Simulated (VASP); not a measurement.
Crystal: TaAlO3.

```xyz
10
Lattice="4.8229 -0.0075 -0.0456 2.3815 4.3558 0.0265 2.1229 1.3096 4.9884" Properties=species:S:1:pos:R:3 pbc="T T T"
Ta    4.5121    4.6826    2.2693
Ta    4.7899    1.3779    2.6734
Al    2.4876    2.9842    0.0726
Al    7.1108    2.8746    4.7292
O     6.4340    4.5252    0.8253
O     1.5070    1.4088    1.0524
O     4.0712    2.9423    1.0873
O     5.5151    5.3239    4.0238
O     8.1366    4.0475    3.8798
O     5.2978    3.1005    3.8768
```

The cell was built by a generator and needn't be a form met in nature.

- Program: VASP 6.6.1
- Task: relaxation of cell and atoms
- Functional: PBE
- Potentials or basis: VASP PAW PBE potentials, release 64 (Ta_pv, Al, O)
- Cutoff: 520 eV
- k mesh: 6 × 5 × 5
- Occupations: gaussian, width 0.15 eV
- Spin: no spin polarisation

At the start: pressure 14.8 GPa; volume 10.50 Å³/atom.

Task: How do energy, volume and symmetry change on relaxing?

Result: Over 22 steps the energy falls by 437.3 meV/atom and the volume is 10.37 Å³/atom (-1.2 %); space group P-1 (No. 2, to 0.05 Å).

The path:
```tsv
step	energy change (eV)	largest force (eV/Å)	pressure (GPa)	volume (Å³)
1	0.0000	11.4166	14.77	104.99
2	-0.5172	4.0365	-14.90	119.93
3	-1.3990	3.9672	-14.29	116.96
4	-2.0274	3.6374	-13.30	114.67
5	-2.7351	2.7724	-7.50	109.81
6	-3.9337	1.6909	-0.42	104.27
7	-3.9498	1.7523	0.97	103.59
8	-4.2424	1.2631	2.65	102.71
9	-4.2521	1.0553	2.15	102.84
10	-4.3342	0.3611	-1.93	104.47
11	-4.3353	0.3691	-1.65	104.31
12	-4.3600	0.2074	0.71	103.36
13	-4.3601	0.2160	0.87	103.31
14	-4.3682	0.1292	-0.15	103.75
15	-4.3684	0.1197	-0.22	103.81
16	-4.3711	0.0705	-0.01	103.74
17	-4.3712	0.0668	0.06	103.72
18	-4.3724	0.0493	-0.03	103.74
19	-4.3725	0.0829	-0.06	103.75
20	-4.3730	0.0366	0.05	103.71
21	-4.3730	0.0409	0.04	103.71
22	-4.3732	0.0184	-0.01	103.74
```

Final structure:
```cif
data_structure
_symmetry_space_group_name_H-M 'P 1'
_symmetry_Int_Tables_number 1
_cell_length_a 4.7994
_cell_length_b 4.9607
_cell_length_c 5.5582
_cell_angle_alpha 67.343
_cell_angle_beta 67.100
_cell_angle_gamma 61.398
_cell_volume 103.74
loop_
_atom_site_label
_atom_site_type_symbol
_atom_site_fract_x
_atom_site_fract_y
_atom_site_fract_z
_atom_site_occupancy
Ta1 Ta 0.33733 0.89084 0.46055 1
Ta2 Ta 0.68822 0.14235 0.52405 1
Al1 Al 0.16215 0.67408 0.03486 1
Al2 Al 0.86316 0.35910 0.94993 1
O1 O 0.78246 0.97454 0.19333 1
O2 O 0.07310 0.30818 0.21386 1
O3 O 0.45416 0.57424 0.22902 1
O4 O 0.24299 0.05884 0.79124 1
O5 O 0.95218 0.72503 0.77088 1
O6 O 0.57100 0.45890 0.75572 1
```

Time and hardware: the PBE cell relaxation behind this (10 atoms in its input) needed 20 min of wall time on 4 MPI ranks of Intel Xeon Platinum 8375C (Ice Lake). The command was `mpirun -np 4 vasp_std > vasp.out`. The host was shared, so the time is rough.
